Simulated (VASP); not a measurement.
Level of theory: r2SCAN meta-GGA, VASP's PBE PAW potentials (set 64) (plane waves; VASP 6.6.1).

A VASP calculation is set up with these files.

### POSCAR
```
Se
1
    4.3216020295     0.0000001911    -0.0000000000
   -2.1608002466     3.7426169154    -0.0000000000
   -0.0000000000    -0.0000000000    11.8502917028
Se
2
Direct
  0.6666670000   0.3333330000   0.5264277757
  0.3333330000   0.6666670000   0.4735722243
```

File KPOINTS_OPT:
```
k-points along high-symmetry lines
20
Line-mode
Reciprocal
  0.000000   0.000000   0.000000 ! GAMMA
  0.500000   0.000000   0.000000 ! M

  0.500000   0.000000   0.000000 ! M
  0.333333   0.333333   0.000000 ! K

  0.333333   0.333333   0.000000 ! K
  0.000000   0.000000   0.000000 ! GAMMA
```

**INCAR**
```
EDIFF = 1E-7   ! SCF stop (eV)
ALGO = Normal
ISMEAR = -5
LREAL = .FALSE.   ! projection in real space or not
LMAXMIX = 4
NELM = 100
LORBIT = 11   ! lm-projected
METAGGA = R2SCAN
LCHARG = .FALSE.
ISIF = 2   ! forces and stress, cell fixed
PREC = Accurate
SYSTEM = Se
LASPH = .TRUE.
LWAVE = .FALSE.
LMIXTAU = .TRUE.
ENCUT = 400   ! plane-wave cut-off (eV)
NEDOS = 601   ! DOS grid
```

### KPOINTS
```
kpoints
0
Gamma
  8 8 1
0 0 0
```

POTCAR, in this order: Se (PBE.64 set). Program: vasp_std.

Output of the run:

**OSZICAR**
```
       N       E                     dE             d eps       ncg     rms          rms(c)
DAV:   1     0.604831955988E+02    0.60483E+02   -0.34984E+03   200   0.687E+02
DAV:   2    -0.215465523782E+02   -0.82030E+02   -0.79224E+02   306   0.127E+02
DAV:   3    -0.302445027149E+02   -0.86980E+01   -0.86292E+01   290   0.585E+01
DAV:   4    -0.303365169299E+02   -0.92014E-01   -0.91990E-01   252   0.605E+00
DAV:   5    -0.303374450068E+02   -0.92808E-03   -0.92806E-03   276   0.551E-01    0.552E+00
DAV:   6    -0.296959941606E+02    0.64145E+00   -0.16753E-01   216   0.366E+00    0.370E+00
DAV:   7    -0.264419509599E+02    0.32540E+01   -0.12933E+00   230   0.720E+00    0.146E+00
DAV:   8    -0.276992288616E+02   -0.12573E+01   -0.55008E-01   208   0.601E+00    0.394E-01
DAV:   9    -0.277101213699E+02   -0.10893E-01   -0.12270E-02   246   0.802E-01    0.199E-01
DAV:  10    -0.277538878209E+02   -0.43766E-01   -0.99579E-02   200   0.250E+00    0.212E-01
DAV:  11    -0.276842064668E+02    0.69681E-01   -0.48554E-02   200   0.233E+00    0.306E-01
DAV:  12    -0.276801522851E+02    0.40542E-02   -0.21890E-03   230   0.480E-01    0.266E-01
DAV:  13    -0.277355425552E+02   -0.55390E-01   -0.22160E-02   200   0.165E+00    0.223E-01
DAV:  14    -0.277602448845E+02   -0.24702E-01   -0.21273E-02   200   0.152E+00    0.875E-02
DAV:  15    -0.277585218616E+02    0.17230E-02   -0.62989E-03   200   0.928E-01    0.668E-02
DAV:  16    -0.277567156557E+02    0.18062E-02   -0.13355E-03   200   0.472E-01    0.338E-02
DAV:  17    -0.277575410397E+02   -0.82538E-03   -0.57232E-04   200   0.328E-01    0.441E-02
DAV:  18    -0.277555419091E+02    0.19991E-02   -0.19342E-03   200   0.426E-01    0.145E-02
DAV:  19    -0.277560677381E+02   -0.52583E-03   -0.21210E-04   200   0.154E-01    0.813E-03
DAV:  20    -0.277561532739E+02   -0.85536E-04   -0.96219E-05   216   0.977E-02    0.817E-03
DAV:  21    -0.277561931801E+02   -0.39906E-04   -0.19506E-04   200   0.163E-01    0.973E-03
DAV:  22    -0.277561702883E+02    0.22892E-04   -0.15592E-04   200   0.134E-01    0.729E-03
DAV:  23    -0.277562359679E+02   -0.65680E-04   -0.14441E-04   200   0.115E-01    0.620E-03
DAV:  24    -0.277562782357E+02   -0.42268E-04   -0.21981E-05   200   0.558E-02    0.293E-03
DAV:  25    -0.277562781333E+02    0.10238E-06   -0.17062E-06   202   0.156E-02    0.215E-03
DAV:  26    -0.277562841165E+02   -0.59832E-05   -0.46543E-06   208   0.236E-02    0.934E-04
DAV:  27    -0.277562840866E+02    0.29823E-07   -0.21634E-07   244   0.621E-03
   1 F= -.27756284E+02 E0= -.27756284E+02  d E =0.000000E+00
       N       E                     dE             ncg
       N       E                     dE             ncg
       N       E                     dE             ncg
       N       E                     dE             ncg
       N       E                     dE             ncg
       N       E                     dE             ncg
```

File OUTCAR:
```
------------------------ aborting loop because EDIFF is reached ----------------------------------------
  FORCE on cell =-STRESS in cart. coord.  units (eV):
  Direction    XX          YY          ZZ          XY          YZ          ZX
  --------------------------------------------------------------------------------------
  Total       -0.0251376     -0.0251376     -0.0225643     -0.0000000      0.0000000     -0.0000000
  in kB       -0.2101283     -0.2101283     -0.1886181     -0.0000001      0.0000000     -0.0000000
  external PRESSURE =      -0.2029583 kB  Pullay stress =       0.0000000 kB
  volume of cell :      191.67
      direct lattice vectors                 reciprocal lattice vectors
     4.321602030  0.000000191  0.000000000     0.231395665  0.133596310  0.000000000
    -2.160800247  3.742616915  0.000000000    -0.000000012  0.267192715  0.000000000
     0.000000000  0.000000000 11.850291703     0.000000000  0.000000000  0.084386108
 POSITION                                       TOTAL-FORCE (eV/Angst)
 -----------------------------------------------------------------------------------
      2.16080      1.24754      6.23832         0.000000     -0.000000     -0.002407
     -0.00000      2.49508      5.61197        -0.000000      0.000000      0.002407
 -----------------------------------------------------------------------------------
    total drift:                                0.000000     -0.000000      0.000000
  FREE ENERGIE OF THE ION-ELECTRON SYSTEM (eV)
  ---------------------------------------------------
  free  energy   TOTEN  =       -27.7562840866 eV

  energy  without entropy=      -27.7562840866  energy(sigma->0) =      -27.75628409

 total charge

# of ion       s       p       d       tot
------------------------------------------
    1        1.537   2.143   0.042   3.722
    2        1.537   2.143   0.042   3.722
--------------------------------------------------
tot          3.074   4.286   0.084   7.444
```
(Selected blocks of OUTCAR.)

The cell holds a wide vacuum, so values per volume refer to the whole cell. For a metal the tetrahedron method with Blöchl corrections gives inexact stress and forces.

The cell is a hypothetical buckled honeycomb sheet of selenium (A7-type layer) with vacuum, not the element's stable form, which is built of chains. The run is without spin polarization.
